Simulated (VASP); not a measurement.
Calculation: PBE GGA with D3 dispersion (zero damping), VASP's PBE PAW potentials (set 64) (plane waves; VASP).

VASP input:

File KPOINTS:
```
k-points along high-symmetry lines
8
Line-mode
Reciprocal
  0.000000   0.000000   0.000000 ! GAMMA
 -0.500000   0.500000   0.000000 ! Y

 -0.500000   0.500000   0.000000 ! Y
 -0.274939   0.725061   0.000000 ! C_0

  0.274939   0.274939   0.000000 ! SIGMA_0
  0.000000   0.000000   0.000000 ! GAMMA

  0.000000   0.000000   0.000000 ! GAMMA
  0.000000   0.000000   0.500000 ! Z

  0.000000   0.000000   0.500000 ! Z
  0.274939   0.274939   0.500000 ! A_0

 -0.274939   0.725061   0.500000 ! E_0
 -0.500000   0.500000   0.500000 ! T

 -0.500000   0.500000   0.500000 ! T
 -0.500000   0.500000   0.000000 ! Y

  0.000000   0.000000   0.000000 ! GAMMA
  0.000000   0.500000   0.000000 ! S

  0.000000   0.500000   0.000000 ! S
  0.000000   0.500000   0.500000 ! R

  0.000000   0.500000   0.500000 ! R
  0.000000   0.000000   0.500000 ! Z

  0.000000   0.000000   0.500000 ! Z
 -0.500000   0.500000   0.500000 ! T
```

POSCAR:
```
P
1
    1.6600479727    -5.3075301028     0.0000000000
    1.6600479727     5.3075301028    -0.0000000000
    0.0000000000     0.0000000000     4.3815882827
P
4
Direct
  0.1007901991   0.8992098009   0.9191745185
  0.3992098009   0.6007901991   0.4191745185
  0.6007901991   0.3992098009   0.5808254815
  0.8992098009   0.1007901991   0.0808254815
```

### INCAR
```
SYSTEM = P
PREC = Accurate
ENCUT = 520
EDIFF = 1E-7
NELM = 100
ALGO = Normal
LREAL = .FALSE.
LASPH = .TRUE.
ISMEAR = 0
SIGMA = 0.05
GGA = PE
IVDW = 11
LWAVE = .FALSE.
LCHARG = .FALSE.
LORBIT = 11
ICHARG = 11
```

POTCAR, in this order: P (PBE.64 set). Program: vasp_std. Read from the step before: CHGCAR.

The resulting files:

File OSZICAR:
```
       N       E                     dE             d eps       ncg     rms          rms(c)
DAV:   1     0.663322999743E+02    0.66332E+02   -0.84647E+03  2464   0.121E+03
DAV:   2    -0.151624309235E+02   -0.81495E+02   -0.78899E+02  3258   0.176E+02
DAV:   3    -0.192773445884E+02   -0.41149E+01   -0.40862E+01  3304   0.419E+01
DAV:   4    -0.193394760895E+02   -0.62132E-01   -0.62046E-01  3140   0.579E+00
DAV:   5    -0.193408094357E+02   -0.13333E-02   -0.13331E-02  3348   0.766E-01
DAV:   6    -0.193408531031E+02   -0.43667E-04   -0.43666E-04  3268   0.124E-01
DAV:   7    -0.193408542414E+02   -0.11382E-05   -0.11385E-05  3418   0.182E-02
DAV:   8    -0.193408542934E+02   -0.52055E-07   -0.52011E-07  2736   0.331E-03
   1 F= -.20047934E+02 E0= -.20047492E+02  d E =-.884868E-03
```

**OUTCAR**
```
 val. band max:        6.4002935824   @ k =  -0.4678   0.5322   0.0000

 cond. band min:       6.5343791425   @ k =  -0.4357   0.5643   0.0000



 k-point     1 :       0.0000    0.0000    0.0000
  band No.  band energies     occupation
      1      -9.3362      2.00000
      2      -6.3716      2.00000
      3      -3.0599      2.00000
      4      -0.4598      2.00000
      5       1.5242      2.00000
      6       1.7226      2.00000
      7       2.4143      2.00000
      8       3.6091      2.00000
      9       3.8951      2.00000
     10       5.1464      2.00000
     11       7.1858      0.00000
     12       7.5571      0.00000
     13       8.3491      0.00000
     14       9.4681      0.00000

 k-point     2 :      -0.0714    0.0714    0.0000
  band No.  band energies     occupation
      1      -9.3271      2.00000
      2      -6.3972      2.00000
      3      -3.0543      2.00000
      4      -0.4271      2.00000
      5       1.5264      2.00000
      6       1.6785      2.00000
      7       2.4052      2.00000
      8       3.6078      2.00000
      9       3.9096      2.00000
     10       5.2203      2.00000
     11       7.2228      0.00000
     12       7.5279      0.00000
     13       8.3778      0.00000
     14       9.4584      0.00000

 k-point     3 :      -0.1429    0.1429    0.0000
  band No.  band energies     occupation
      1      -9.3010      2.00000
      2      -6.4687      2.00000
      3      -3.0385      2.00000
      4      -0.3332      2.00000
      5       1.5189      2.00000
      6       1.5616      2.00000
      7       2.3804      2.00000
      8       3.6285      2.00000
      9       3.9495      2.00000
     10       5.4245      2.00000
     11       7.3022      0.00000
     12       7.4558      0.00000
     13       8.4477      0.00000
     14       9.4321      0.00000

 k-point     4 :      -0.2143    0.2143    0.0000
  band No.  band energies     occupation
      1      -9.2615      2.00000
...
```

The density is held fixed in this step, so its total energy and stress have no physical meaning.

The compound is P in the black structure. It was relaxed first.

The band edges printed at the top of OUTCAR don't give a gap here, since the valence maximum there leaves out a partly filled point. Between Γ and Y, close to Y, band 10 reaches 6.5468 eV, above the conduction minimum of 6.5344 eV. The bands overlap, so black phosphorus comes out as a metal at this level, though it is really a narrow-gap semiconductor.
